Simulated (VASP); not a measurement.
# Lattice vibrations of Tl3VSe4

Wanted: whether Tl3VSe4 is dynamically stable, and its vibrational spectrum. The start is a computed cell from the Materials Project.

Calculated with VASP 6.6.1; PBEsol, spin-polarised from a ferromagnetic start (one magnetic atom a cell); plane waves and PAW (Tl_d, Se, V_sv), in the first sound run; inputs show where later runs differ.

**1. Set-up**

Symmetry: I-43m, No. 217, cubic system. Conventional cell: a = 7.839 Å, b = 7.839 Å, c = 7.839 Å, α = 90.00°, β = 90.00°, γ = 90.00°. Nearest to Tl lie 4 Se at 3.20 Å. Se has 1 V at 2.28 Å and 3 Tl at 3.20 Å nearest. Nearest to V lie 4 Se at 2.28 Å. Farther neighbours and most contacts between anions are not listed.

**2. Relax the host**

Cell and atoms are relaxed first, so that later runs start from this functional's own cell.

Contents of INCAR:

```
SYSTEM = Tl3VSe4
PREC = Accurate
ENCUT = 350
EDIFF = 1E-06
NELM = 120
ISMEAR = 0
SIGMA = 0.05
LREAL = .FALSE.
ALGO = Normal
GGA = PS
NBANDS = 51
ISPIN = 2
MAGMOM = 0 0 0 0 0 0 0 2
LMAXMIX = 4
LORBIT = 11
LWAVE = .FALSE.
LCHARG = .FALSE.
KPAR = 4
IBRION = 2
NSW = 40
ISIF = 3
EDIFFG = -0.02
POTIM = 0.4
```

Contents of POSCAR:

```
Tl3VSe4
1.0
   -3.9193684100      3.9193684100      3.9193684100
    3.9193684100     -3.9193684100      3.9193684100
    3.9193684100      3.9193684100     -3.9193684100
Tl Se V
3 4 1
Direct
    0.0000000000      0.5000000000      0.5000000000
    0.5000000000      0.0000000000      0.5000000000
    0.5000000000      0.5000000000      0.0000000000
    0.0000000000      0.0000000000      0.3362137500
    0.0000000000      0.3362137500      0.0000000000
    0.3362137500      0.0000000000      0.0000000000
    0.6637862500      0.6637862500      0.6637862500
    0.0000000000      0.0000000000      0.0000000000
```

Contents of KPOINTS:

```
Automatic mesh
0
Gamma
4 4 4
0 0 0
```

The projector-augmented-wave data sets are Tl_d, Se and V_sv (PBE family, release 64).

Started as:

```
$ mpirun -np 4 vasp_std
```

What it wrote:

```text
[banner, memory and clock lines left out]
running    4 mpi-ranks, on    1 nodes
 distrk:  each k-point on    1 cores,    4 groups
 distr:  one band on    1 cores,    1 groups

 POSCAR found type information on POSCAR TlSeV
 POSCAR found :  3 types and       8 ions
|                                                                             |
|               ----> ADVICE to this user running VASP <----                  |
|                                                                             |
|     You enforced a specific xc type in the INCAR file but a different       |
|     [... a line on the potential file left out ...]
|     I HOPE YOU KNOW WHAT YOU ARE DOING!                                     |
|                                                                             |

 LDA part: xc-table for (Slater+PW92), standard interpolation
 POSCAR, INCAR and KPOINTS ok, starting setup
 FFT: planning ... GRIDC
 FFT: planning ... GRID_SOFT
 FFT: planning ... GRID
 WAVECAR not read
 entering main loop
       N       E                     dE             d eps       ncg     rms          rms(c)
DAV:   1     0.401203222797E+03    0.40120E+03   -0.29807E+04  1864   0.100E+03
DAV:   2    -0.135905195662E+02   -0.41479E+03   -0.39581E+03  1827   0.263E+02
DAV:   3    -0.397671768824E+02   -0.26177E+02   -0.25763E+02  1872   0.585E+01
DAV:   4    -0.402097408573E+02   -0.44256E+00   -0.44164E+00  1847   0.762E+00
DAV:   5    -0.402150318762E+02   -0.52910E-02   -0.52903E-02  2040   0.852E-01    0.249E+01
DAV:   6    -0.478536466662E+02   -0.76386E+01   -0.48665E+01  1916   0.317E+01    0.361E+01
DAV:   7    -0.374101801044E+02    0.10443E+02   -0.46367E+01  1819   0.449E+01    0.117E+01
DAV:   8    -0.369871689608E+02    0.42301E+00   -0.45908E+00  1692   0.686E+00    0.630E+00
DAV:   9    -0.367358579088E+02    0.25131E+00   -0.59103E-01  1798   0.332E+00    0.168E+00
DAV:  10    -0.367254077115E+02    0.10450E-01   -0.70607E-02  1797   0.108E+00    0.873E-01
DAV:  11    -0.367230662289E+02    0.23415E-02   -0.16744E-02  1719   0.496E-01    0.273E-01
DAV:  12    -0.367228997210E+02    0.16651E-03   -0.36474E-03  1710   0.290E-01    0.170E-01
DAV:  13    -0.367229077367E+02   -0.80156E-05   -0.26495E-04  1846   0.792E-02    0.555E-02
DAV:  14    -0.367229152908E+02   -0.75541E-05   -0.46189E-05  1798   0.272E-02    0.263E-02
DAV:  15    -0.367229158068E+02   -0.51595E-06   -0.83516E-06  1750   0.942E-03
   1 F= -.36722916E+02 E0= -.36722916E+02  d E =-.367229E+02  mag=    -0.0000
 curvature:   0.00 expect dE= 0.000E+00 dE for cont linesearch  0.000E+00
 trial: gam= 0.00000 g(F)=  0.445E-05 g(S)=  0.105E+00 ort = 0.000E+00 (trialstep = 0.100E+01)
 search vector abs. value=  0.105E+00
 bond charge predicted
       N       E                     dE             d eps       ncg     rms          rms(c)
DAV:   1    -0.381832378293E+02   -0.14603E+01   -0.23531E+01  1675   0.286E+01    0.980E+00
DAV:   2    -0.397690877322E+02   -0.15858E+01   -0.12414E+01  1808   0.205E+01    0.183E+01
DAV:   3    -0.369127167275E+02    0.28564E+01   -0.12561E+01  1882   0.193E+01    0.381E+00
DAV:   4    -0.367971489174E+02    0.11557E+00   -0.14368E+00  1665   0.474E+00    0.160E+00
DAV:   5    -0.367851443945E+02    0.12005E-01   -0.35434E-02  1784   0.819E-01    0.901E-01
DAV:   6    -0.367828399611E+02    0.23044E-02   -0.23442E-02  1748   0.718E-01    0.389E-01
DAV:   7    -0.367824568148E+02    0.38315E-03   -0.17460E-03  1727   0.184E-01    0.230E-01
DAV:   8    -0.367820268349E+02    0.42998E-03   -0.75489E-04  1828   0.112E-01    0.937E-02
DAV:   9    -0.367819580588E+02    0.68776E-04   -0.35424E-04  1867   0.781E-02    0.194E-02
DAV:  10    -0.367819581869E+02   -0.12812E-06   -0.11433E-05  1647   0.151E-02    0.968E-03
DAV:  11    -0.367819580292E+02    0.15776E-06   -0.77514E-07   916   0.337E-03
   2 F= -.36781958E+02 E0= -.36781958E+02  d E =-.590422E-01  mag=    -0.0000
[...]
3 F= -.36782399E+02 E0= -.36782399E+02  d E =-.594833E-01  mag=    -0.0000
[...]
4 F= -.36811211E+02 E0= -.36811211E+02  d E =-.288120E-01  mag=    -0.0000
[...]
5 F= -.36825000E+02 E0= -.36825000E+02  d E =-.426011E-01  mag=    -0.0000
[...]
6 F= -.36830816E+02 E0= -.36830816E+02  d E =-.484165E-01  mag=     0.0000
[...]
7 F= -.36831004E+02 E0= -.36831004E+02  d E =-.188368E-03  mag=    -0.0000
 trial-energy change:   -0.000188  1 .order   -0.000156   -0.001499    0.001187
 step:   0.7953(harm=  0.7709)  dis= 0.00027  next Energy=   -36.831253 (dE=-0.438E-03)
 bond charge predicted
       N       E                     dE             d eps       ncg     rms          rms(c)
DAV:   1    -0.368367051570E+02   -0.57013E-02   -0.91767E-02  1668   0.180E+00    0.661E-01
DAV:   2    -0.368480685359E+02   -0.11363E-01   -0.91433E-02  1852   0.155E+00    0.124E+00
DAV:   3    -0.368316202457E+02    0.16448E-01   -0.59219E-02  1862   0.114E+00    0.173E-01
DAV:   4    -0.368312632226E+02    0.35702E-03   -0.28996E-03  1674   0.245E-01    0.826E-02
DAV:   5    -0.368312526933E+02    0.10529E-04   -0.82085E-05  1767   0.396E-02    0.400E-02
DAV:   6    -0.368312518703E+02    0.82297E-06   -0.15558E-05  1806   0.197E-02    0.498E-03
DAV:   7    -0.368312515702E+02    0.30008E-06   -0.11958E-06   947   0.430E-03
   8 F= -.36831252E+02 E0= -.36831252E+02  d E =-.436028E-03  mag=    -0.0000
 curvature:  -0.43 expect dE=-0.277E-06 dE for cont linesearch -0.187E-06
 trial: gam= 0.00000 g(F)=  0.316E-06 g(S)=  0.321E-06 ort =-0.229E-04 (trialstep = 0.126E+01)
 search vector abs. value=  0.637E-06
 reached required accuracy - stopping structural energy minimisation
```

Run time: 4.2 min. Hardware: 4 MPI ranks of AMD EPYC 7R43, shared host; peak memory 1.4 GiB.

Lines that name or quote the potential files are left out of all logs, and their timing lines are given in words.

From OUTCAR (step 2):

```text
ion  position               nearest neighbor table
   1  0.000  0.500  0.500-   6 3.20   7 3.20   5 3.20   4 3.20   2 3.92   3 3.92   3 3.92   2 3.92

  LATTYP: Found a body centered cubic cell.
 ALAT       =     7.8387368200

 Subroutine GETGRP returns: Found 24 space group operations
 (whereof 24 operations were pure point group operations)

The static configuration has the point symmetry T_d .

 Found      8 irreducible k-points:

   k-points           NKPTS =      8   k-points in BZ     NKDIM =      8   number of bands    NBANDS=     51

   dimension x,y,z NGX =    42 NGY =   42 NGZ =   42
   dimension x,y,z NGXF=    84 NGYF=   84 NGZF=   84

   ENCUT  =  350.0 eV  25.72 Ry    5.07 a.u.  10.36 10.36 10.36*2*pi/ulx,y,z

   NELECT =      76.0000    total number of electrons

 k-points in reciprocal lattice and weights: Automatic mesh
   0.00000000  0.00000000  0.00000000       0.016
   0.25000000  0.00000000  0.00000000       0.188
   0.50000000  0.00000000  0.00000000       0.094
   0.25000000  0.25000000  0.00000000       0.375
   0.25000000  0.25000000  0.25000000       0.031
  -0.25000000  0.25000000  0.25000000       0.094
   0.50000000  0.50000000  0.25000000       0.188
   0.50000000  0.50000000  0.50000000       0.016

 average (electrostatic) potential at core
       1 -84.9615       2 -84.9615       3 -84.9615       4 -53.9420       5 -53.9420
       6 -53.9420       7 -53.9420       8 -76.8057

 E-fermi :   3.4725

 spin component 1
 k-point     1 :       0.0000    0.0000    0.0000
  band No.  band energies     occupation
    ...
     34       1.5297      1.00000
     35       1.5297      1.00000
     36       1.5297      1.00000
     37       2.3978      1.00000
     38       2.3978      1.00000
     39       5.3078      0.00000
     40       5.3078      0.00000
     41       5.3123      0.00000
     42       5.3123      0.00000
     43       5.3123      0.00000
    ...

 k-point     2 :       0.2500    0.0000    0.0000
  band No.  band energies     occupation
    ...
     34       1.5314      1.00000
     35       1.7796      1.00000
     36       1.9260      1.00000
     37       2.5050      1.00000
     38       2.5499      1.00000
     39       4.7736      0.00000
     40       5.0278      0.00000
     41       5.3613      0.00000
     42       5.4644      0.00000
     43       5.7966      0.00000
    ...

 k-point     3 :       0.5000    0.0000    0.0000
  band No.  band energies     occupation
    ...
     34       2.1683      1.00000
     35       2.3776      1.00000
     36       2.4748      1.00000
     37       2.6077      1.00000
     38       3.0446      1.00000
     39       4.5375      0.00000
     40       4.7885      0.00000
     41       4.8301      0.00000
     42       5.5959      0.00000
     43       5.8525      0.00000
    ...

 k-point     4 :       0.2500    0.2500    0.0000
  band No.  band energies     occupation
    ...
     34       1.9041      1.00000
     35       2.3526      1.00000
     36       2.3961      1.00000
     37       2.7305      1.00000
     38       2.8008      1.00000
     39       4.6230      0.00000
     40       4.8492      0.00000
     41       5.1605      0.00000
     42       5.4874      0.00000
     43       5.7831      0.00000
    ...

 k-point     5 :       0.2500    0.2500    0.2500
  band No.  band energies     occupation
    ...
     34       2.1831      1.00000
     35       2.1831      1.00000
     36       2.5126      1.00000
     37       2.5126      1.00000
     38       2.5126      1.00000
     39       4.6583      0.00000
     40       4.6583      0.00000
     41       5.5806      0.00000
     42       5.5806      0.00000
     43       5.5806      0.00000
    ...

 k-point     6 :      -0.2500    0.2500    0.2500
  band No.  band energies     occupation
    ...
     34       2.0683      1.00000
     35       2.0683      1.00000
     36       2.2122      1.00000
     37       2.6136      1.00000
     38       2.6456      1.00000
     39       4.7354      0.00000
     40       5.2196      0.00000
     41       5.5066      0.00000
     42       5.5066      0.00000
     43       5.7583      0.00000
    ...

  Total       -0.0047105     -0.0047105     -0.0047105      0.0000000     -0.0000000     -0.0000000
  in kB       -0.0338355     -0.0338355     -0.0338355      0.0000000     -0.0000000     -0.0000000
  external PRESSURE =      -0.0338355 kB  Pullay stress =       0.0000000 kB

  energy-cutoff  :      350.00
  volume of cell :      223.05
      direct lattice vectors                 reciprocal lattice vectors
    -3.820463516  3.820463516  3.820463516     0.000000000  0.130874172  0.130874172
     3.820463516 -3.820463516  3.820463516     0.130874172  0.000000000  0.130874172
     3.820463516  3.820463516 -3.820463516     0.130874172  0.130874172  0.000000000

 POSITION                                       TOTAL-FORCE (eV/Angst)
 -----------------------------------------------------------------------------------
      3.82046      0.00000      0.00000        -0.000000     -0.000000     -0.000000
      0.00000      3.82046      0.00000        -0.000000     -0.000000     -0.000000
      0.00000      0.00000      3.82046        -0.000000     -0.000000     -0.000000
      1.31408      1.31408     -1.31408        -0.000826     -0.000826      0.000826
      1.31408     -1.31408      1.31408        -0.000826      0.000826     -0.000826
     -1.31408      1.31408      1.31408         0.000826     -0.000826     -0.000826
      2.50639      2.50639      2.50639         0.000826      0.000826      0.000826
      0.00000      0.00000      0.00000        -0.000000     -0.000000     -0.000000
 -----------------------------------------------------------------------------------
    total drift:                                0.000008      0.000008      0.000013

  FREE ENERGIE OF THE ION-ELECTRON SYSTEM (eV)
  ---------------------------------------------------
  free  energy   TOTEN  =       -36.8312515702 eV

  energy  without entropy=      -36.8312515702  energy(sigma->0) =      -36.83125157

 reached required accuracy - stopping structural energy minimisation

 total charge
# of ion       s       p       d       tot
------------------------------------------
    1        1.255   0.222   9.665  11.141
    2        1.255   0.222   9.665  11.141
    3        1.255   0.222   9.665  11.141
    4        1.477   2.334   0.025   3.836
    5        1.477   2.334   0.025   3.836
    6        1.477   2.334   0.025   3.836
    7        1.477   2.334   0.025   3.836
    8        2.319   6.233   3.122  11.674
--------------------------------------------------
tot         11.992  16.235  32.217  60.443

 magnetization (x)
# of ion       s       p       d       tot
------------------------------------------
    1       -0.000  -0.000  -0.000  -0.000
    2       -0.000  -0.000  -0.000  -0.000
    3       -0.000  -0.000  -0.000  -0.000
    4        0.000  -0.000   0.000  -0.000
    5        0.000  -0.000   0.000  -0.000
    6        0.000  -0.000   0.000  -0.000
    7        0.000  -0.000   0.000  -0.000
    8        0.000   0.000   0.000   0.000
--------------------------------------------------
tot          0.000  -0.000   0.000   0.000

[... 1 further part left out ...]
```

CONTCAR:

```
Tl3VSe4
   1.00000000000000
    -3.8204635163093550    3.8204635163093550    3.8204635163093550
     3.8204635163093550   -3.8204635163093550    3.8204635163093550
     3.8204635163093550    3.8204635163093550   -3.8204635163093550
  Tl              Se              V
     3     4     1
Direct
     0.0000000000000000    0.5000000000000000    0.5000000000000000
     0.5000000000000000    0.0000000000000000    0.5000000000000000
     0.5000000000000000    0.5000000000000000    0.0000000000000000
     0.0000000000000000    0.0000000000000000    0.3439572038683362
     0.0000000000000000    0.3439572038683362    0.0000000000000000
     0.3439572038683362    0.0000000000000000    0.0000000000000000
     0.6560427961316638    0.6560427961316638    0.6560427961316638
     0.0000000000000000    0.0000000000000000    0.0000000000000000
```

The moments of the start collapse, so the state is non-magnetic; other starts or orders were not tried. The gap is read on the k-mesh alone, so it is an upper bound where the band edges lie off the mesh. LASPH is off, so gradient terms of the non-spherical density inside the spheres are left out; for open d or f shells this can shift gaps and moments. The PAW data sets were made with PBE, which is usual practice but a small mismatch for other functionals. The run keeps the 24 symmetry operations of its start, so it cannot find a distortion of lower symmetry.

Step by step:

| step | energy less that of the first step (eV) | largest force (eV/Å) | pressure (GPa) | volume (Å³) |
| --- | --- | --- | --- | --- |
| 1 | 0.0000 | 0.0054 | -1.79 | 240.83 |
| 2 | -0.0590 | 0.4314 | -0.18 | 231.58 |
| 3 | -0.0595 | 0.4739 | -0.01 | 230.74 |
| 4 | -0.0883 | 0.3109 | 0.02 | 227.69 |
| 5 | -0.1021 | 0.0935 | 0.26 | 219.57 |
| 6 | -0.1079 | 0.0407 | 0.17 | 222.32 |
| 7 | -0.1081 | 0.0314 | -0.14 | 223.60 |
| 8 | -0.1083 | 0.0014 | 0.00 | 223.05 |

| conventional cell, symmetrised | before | after | change |
| --- | --- | --- | --- |
| a (Å) | 7.839 | 7.641 | -2.5 % |
| b (Å) | 7.839 | 7.641 | -2.5 % |
| c (Å) | 7.839 | 7.641 | -2.5 % |
| volume (Å³/atom) | 30.10 | 27.88 | -7.4 % |

The atoms that moved most (Å, as changes of fractional coordinates times the final cell):

| atom | dx | dy | dz | length |
| --- | --- | --- | --- | --- |
| Se4 | 0.030 | 0.030 | -0.030 | 0.051 |
| Se5 | 0.030 | -0.030 | 0.030 | 0.051 |
| Se6 | -0.030 | 0.030 | 0.030 | 0.051 |
| Se7 | -0.030 | -0.030 | -0.030 | 0.051 |

Final coordinates:

```xyz
8
Lattice="-3.8205 3.8205 3.8205 3.8205 -3.8205 3.8205 3.8205 3.8205 -3.8205" Properties=species:S:1:pos:R:3 pbc="T T T"
Tl    3.8205    0.0000    0.0000
Tl    0.0000    3.8205    0.0000
Tl    0.0000    0.0000    3.8205
Se    1.3141    1.3141   -1.3141
Se    1.3141   -1.3141    1.3141
Se   -1.3141    1.3141    1.3141
Se    2.5064    2.5064    2.5064
V     0.0000    0.0000    0.0000
```

This step gave:

- electronic cycles: 80
- electrons: 76
- free energy (TOTEN): -36.83 eV
- Fermi energy: 3.473 eV
- pressure: -0.003384 GPa
- labelled metallic, from the levels on this mesh: no
- gap on the k-mesh: 1.493 eV
- least direct gap on the k-mesh: 1.493 eV

The spin moment in the PAW sphere vanishes on all atoms.

The run ended after 8 ionic steps, 0.108 eV below its first step, once forces and stress met EDIFFG = -0.02.

(Part 1 of 4 ends here.)

[Lines on the potential files, build, host, timing and source positions are cut from VASP's logs without a mark.]

[Logs are printed without paths, hosts, clocks, repeated set-up lines and the standing remarks that a program may print on its own settings, such as how far it seeks lower states.]

[Hosts, paths, dates, database ids (printed as entryN), source tags and the programs' standing remarks are cut or masked in the printed files.]

[Runs that stopped without an error message from VASP are left out.]
